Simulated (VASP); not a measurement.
# BaOsO3 (Pm-3m) in VASP: single point with r2SCAN

Aim: the single point of BaOsO3 with r2SCAN.

Everything below comes from runs of VASP 6.6.1. Logs are shortened: lines on timing, memory, paths and dates and some standing lists are left out, and cuts for length are marked.

## Step 1: The cell of the first run

Symmetry: Pm-3m, No. 221, cubic system. The conventional cell has a = 4.098 Å, b = 4.098 Å, c = 4.098 Å, α = 90.00°, β = 90.00°, γ = 90.00°. Ba (site symmetry m-3m) has 12 O at 2.90 Å and 8 Os at 3.55 Å within 3.8 Å. Within 2.7 Å of Os (site symmetry m-3m) lie 6 O at 2.05 Å. Within 2.7 Å of O (site symmetry 4/mmm) lie 2 Os at 2.05 Å.

## Step 2: Single point, r2SCAN

POSCAR

```
BaOsO3
1.0
    4.0975820000      0.0000000000      0.0000000000
    0.0000000000      4.0975820000      0.0000000000
    0.0000000000      0.0000000000      4.0975820000
Ba Os O
1 1 3
Direct
    0.5000000000      0.5000000000      0.5000000000
    0.0000000000      0.0000000000      0.0000000000
    0.0000000000      0.5000000000      0.0000000000
    0.5000000000      0.0000000000      0.0000000000
    0.0000000000      0.0000000000      0.5000000000
```

INCAR.step1

```
  PREC = Accurate
  ENCUT = 520
  ISMEAR = -1
  SIGMA = 0.1
  LREAL = F
  LASPH = T
  NELM = 60
  NBANDS = 26
  GGA = PE
  ALGO = Normal
  EDIFF = 1E-4
  LWAVE = T
  LCHARG = F
```

INCAR.step2

```
  PREC = Accurate
  ENCUT = 520
  EDIFF = 1E-7
  ISMEAR = -1
  SIGMA = 0.1
  LREAL = F
  LASPH = T
  NELM = 60
  ALGO = Normal
  ISIF = 2
  LWAVE = F
  LCHARG = T
  METAGGA = R2SCAN
  LMIXTAU = T
  LELF = T
  LVHAR = T
  NBANDS = 26
  ISTART = 1
```

KPOINTS

```
regular mesh
0
Gamma
  8 8 8
```

Potentials or basis: VASP PAW PBE potentials, release 64 (Ba_sv, Os, O).

The run is started by

```sh
$ cat potpaw_PBE.64/Ba_sv/POTCAR potpaw_PBE.64/Os/POTCAR potpaw_PBE.64/O/POTCAR > POTCAR
$ cp INCAR.step1 INCAR
$ mpirun -np 1 vasp_std > vasp.out
$ cp INCAR.step2 INCAR
$ mpirun -np 1 vasp_std > vasp.out
```

OUTCAR:

```text
PREC = Accurate
   ENCUT = 520
   EDIFF = 1E-7
   ISMEAR = -1
   LREAL = F
   LASPH = T
   NELM = 60
   ISIF = 2
   METAGGA = R2SCAN
   ISTART = 1

 ion  position               nearest neighbor table
   1  0.500  0.500  0.500-   3 2.90   4 2.90   5 2.90   3 2.90   4 2.90   4 2.90   5 2.90   4 2.90
                             3 2.90   5 2.90   3 2.90   5 2.90   2 3.55   2 3.55   2 3.55   2 3.55
   2  0.000  0.000  0.000-   3 2.05   4 2.05   5 2.05   5 2.05   3 2.05   4 2.05   1 3.55   1 3.55
                             1 3.55   1 3.55   1 3.55   1 3.55   1 3.55   1 3.55
   3  0.000  0.500  0.000-   2 2.05   2 2.05   1 2.90   1 2.90   1 2.90   1 2.90
   4  0.500  0.000  0.000-   2 2.05   2 2.05   1 2.90   1 2.90   1 2.90   1 2.90
   5  0.000  0.000  0.500-   2 2.05   2 2.05   1 2.90   1 2.90   1 2.90   1 2.90

  LATTYP: Found a simple cubic cell.
 ALAT       =     4.0975820000

  Lattice vectors:

 A1 = (   4.0975820000,   0.0000000000,   0.0000000000)
 A2 = (   0.0000000000,   4.0975820000,   0.0000000000)
 A3 = (   0.0000000000,   0.0000000000,   4.0975820000)

Analysis of symmetry for initial positions (statically):
=====================================================================
 Subroutine PRICEL returns:
 Original cell was already a primitive cell.

 Routine SETGRP: Setting up the symmetry group for a
 simple cubic supercell.

 Subroutine GETGRP returns: Found 48 space group operations
 (whereof 48 operations were pure point group operations)
 out of a pool of 48 trial point group operations.

The static configuration has the point symmetry O_h .

Analysis of symmetry for dynamics (positions and initial velocities):
=====================================================================
 Subroutine PRICEL returns:
 Original cell was already a primitive cell.

 Routine SETGRP: Setting up the symmetry group for a
 simple cubic supercell.

 Subroutine GETGRP returns: Found 48 space group operations
 (whereof 48 operations were pure point group operations)
 out of a pool of 48 trial point group operations.

The dynamic configuration has the point symmetry O_h .

 Subroutine INISYM returns: Found 48 space group operations
 (whereof 48 operations are pure point group operations),
 and found     1 'primitive' translations

----------------------------------------------------------------------------------------
[... 98 lines left out ...]
   NELM   =     60;   NELMIN=  2; NELMDL=  0     # of ELM steps
   EDIFF  = 0.1E-06   stopping-criterion for ELM
   LREAL  =      F    real-space projection
   EDIFFG = 0.1E-05   stopping-criterion for IOM
   NSW    =      0    number of steps for IOM
   IBRION =     -1    ionic relax: 0-MD 1-quasi-New 2-CG
   NFREE  =      0    steps in history (QN), initial steepest desc. (CG)
   ISIF   =      2    stress and relaxation
   ISYM   =      2    0-nonsym 1-usesym 2-fastsym
   POTIM  = 0.5000    time-step for ionic-motion
   TEBEG  =    0.0;   TEEND  =   0.0 temperature during run
   PSTRESS=    0.0 pullay stress
   NELECT =      36.0000    total number of electrons
   NUPDOWN=      -1.0000    fix difference up-down
   EMIN   =  10.00;   EMAX   =-10.00  energy-range for DOS
   EFERMI =   0.00;   METHOD = LEGACY
   ISMEAR =    -1;   SIGMA  =   0.10  broadening in eV -4-tet -1-fermi 0-gaus
   EFERMI_NEDOS =   21; number of points for ismear=-14 and -15
   IALGO  =     38    algorithm
   IMIX   =      4    mixing-type and parameters
     AMIX     =   0.40;   BMIX     =  1.00
     AMIX_MAG =   1.60;   BMIX_MAG =  1.00
  volume/ion in A,a.u.               =      13.76        92.86
  Fermi-wavevector in a.u.,A,eV,Ry     =   1.319212  2.492950 23.678504  1.740321
  Thomas-Fermi vector in A             =   2.449127
   LORBIT       =      0    0 simple, 1 ext, 2 COOP (PROOUT), +10 PAW based schemes
   METAGGA = R2SCAN    functional components
   LHFCALC =     F    Hartree Fock is set to
   AEXX    =    0.0000 exact exchange contribution
   IVDW    =     0    specifies the selected vdW correction
   LEPSILON=     F    determine dielectric tensor
   LRPA    =     F    only Hartree local field effects (RPA)
 non-spin polarized calculation
  energy-cutoff  :      520.00
  volume of cell :       68.80
 maximum number of plane-waves:      1864
   NGX = 15   NGY = 15   NGZ = 15

 number of electron      35.9999983 magnetization

 Free energy of the ion-electron system (eV)
  ---------------------------------------------------
  ext. energy  EPLUGINS =         0.00000000
  ---------------------------------------------------
  free energy    TOTEN  =      -106.44168855 eV

  energy without entropy =     -106.31090639  energy(sigma->0) =     -106.37629747

 E-fermi :   4.8726     XC(G=0): -11.8985

 val. band max:        4.8636245355   @ k =   0.5000   0.0000   0.0000
 cond. band min:       4.8766918529   @ k =   0.5000   0.1250   0.1250
 fundamental gap:      0.0130673174
 Fermi energy:         4.8726252365

 k-point     1 :       0.0000    0.0000    0.0000
  band No.  band energies     occupation
      1     -23.0541      2.00000
      2     -15.7648      2.00000
      3     -15.0862      2.00000
      4     -15.0862      2.00000
      5      -7.7885      2.00000
      6      -7.7885      2.00000
[... 685 lines left out ...]
     25      12.0020      0.00000
     26      12.9073      0.00000

 [... further k-points ...]

------------------------ aborting loop because EDIFF is reached ----------------------------------------

  FORCE on cell =-STRESS in cart. coord.  units (eV):
  Direction    XX          YY          ZZ          XY          YZ          ZX
  --------------------------------------------------------------------------------------
  -------------------------------------------------------------------------------------
  Total       -3.3434576     -3.3434576     -3.3434576     -0.0000000     -0.0000000      0.0000000
  in kB      -77.8616204    -77.8616204    -77.8616204     -0.0000000     -0.0000000      0.0000000
  external PRESSURE =     -77.8616204 kB  Pullay stress =       0.0000000 kB

 VOLUME and BASIS-vectors are now :
 -----------------------------------------------------------------------------
  energy-cutoff  :      520.00
  volume of cell :       68.80
      direct lattice vectors                 reciprocal lattice vectors
     4.097582000  0.000000000  0.000000000     0.244046367  0.000000000  0.000000000
     0.000000000  4.097582000  0.000000000     0.000000000  0.244046367  0.000000000
     0.000000000  0.000000000  4.097582000     0.000000000  0.000000000  0.244046367

 POSITION                                       TOTAL-FORCE (eV/Angst)
 -----------------------------------------------------------------------------------
      2.04879      2.04879      2.04879         0.000000      0.000000      0.000000
      0.00000      0.00000      0.00000         0.000000      0.000000      0.000000
      0.00000      2.04879      0.00000         0.000000      0.000000      0.000000
      2.04879      0.00000      0.00000         0.000000      0.000000      0.000000
      0.00000      0.00000      2.04879         0.000000      0.000000      0.000000
 -----------------------------------------------------------------------------------
    total drift:                                0.000000     -0.000000      0.000000

  FREE ENERGIE OF THE ION-ELECTRON SYSTEM (eV)
  ---------------------------------------------------
  free  energy   TOTEN  =      -106.4416885542 eV

  energy  without entropy=     -106.3109063927  energy(sigma->0) =     -106.37629747
```

OUTCAR.step1:

```text
PREC = Accurate
   ENCUT = 520
   ISMEAR = -1
   LREAL = F
   LASPH = T
[... 928 lines left out ...]
      0.00000      0.00000      0.00000         0.000000      0.000000      0.000000
      0.00000      2.04879      0.00000         0.000000      0.000000      0.000000
      2.04879      0.00000      0.00000         0.000000      0.000000      0.000000
      0.00000      0.00000      2.04879         0.000000      0.000000      0.000000
 -----------------------------------------------------------------------------------
    total drift:                                0.000000     -0.000000      0.000000

  FREE ENERGIE OF THE ION-ELECTRON SYSTEM (eV)
  ---------------------------------------------------
  free  energy   TOTEN  =       -36.1349268040 eV

  energy  without entropy=      -35.9980385836  energy(sigma->0) =      -36.06648269
```

OSZICAR.step1:

```text
N       E                     dE             d eps       ncg     rms          rms(c)
DAV:   1     0.236504136376E+03    0.23650E+03   -0.18770E+04  1884   0.132E+03
DAV:   2    -0.261195371567E+02   -0.26262E+03   -0.25115E+03  2300   0.332E+02
DAV:   3    -0.428161554917E+02   -0.16697E+02   -0.16382E+02  2266   0.825E+01
DAV:   4    -0.433095503223E+02   -0.49339E+00   -0.49141E+00  2774   0.126E+01
DAV:   5    -0.433136655798E+02   -0.41153E-02   -0.41131E-02  2206   0.100E+00    0.370E+01
DAV:   6    -0.367277139038E+02    0.65860E+01   -0.31832E+01  2432   0.382E+01    0.128E+01
DAV:   7    -0.362068621113E+02    0.52085E+00   -0.35112E+00  2540   0.161E+01    0.117E+01
DAV:   8    -0.361778993018E+02    0.28963E-01   -0.56239E-01  2652   0.678E+00    0.294E+00
DAV:   9    -0.361383760708E+02    0.39523E-01   -0.64438E-02  2386   0.244E+00    0.369E-01
DAV:  10    -0.361350577172E+02    0.33184E-02   -0.17776E-02  2738   0.880E-01    0.417E-01
DAV:  11    -0.361348565971E+02    0.20112E-03   -0.86893E-04  2080   0.208E-01    0.596E-02
DAV:  12    -0.361349268040E+02   -0.70207E-04   -0.13213E-04  1730   0.839E-02
   1 F= -.36134927E+02 E0= -.36066483E+02  d E =-.136888E+00
```

Wall time 4.2 min (1 thread of Intel Xeon 8259CL, shared host); peak memory 0.22 GiB.

What came out:

```
Free energy            : -106.4417 eV
Pressure               : -7.8 GPa
Band gap on the k mesh : zero (bands 18 and 19 overlap by 3.58 eV)
```

Levels at points of the mesh, in eV from the Fermi level:
| k point | band 16 | band 17 | band 18 | band 19 | band 20 | band 21 |
| --- | --- | --- | --- | --- | --- | --- |
| (0.00, 0.00, 0.00) | -2.89 | -2.69 | -2.69 | -2.69 | 0.50 | 0.51 |
| (0.50, 0.00, 0.00) | -3.44 | -2.59 | -0.01 | -0.01 | 0.51 | 2.83 |
| (0.50, 0.50, 0.00) | -2.62 | -0.04 | -0.04 | 0.55 | 1.48 | 5.77 |
| (0.50, 0.50, 0.50) | -2.54 | 0.89 | 0.89 | 0.89 | 4.65 | 4.65 |

Caveat: the cell stands under tension; the PAW data sets were made with another functional, which shifts forces and pressure a little; spin-orbit coupling is left out, which moves the levels of the heavy elements.
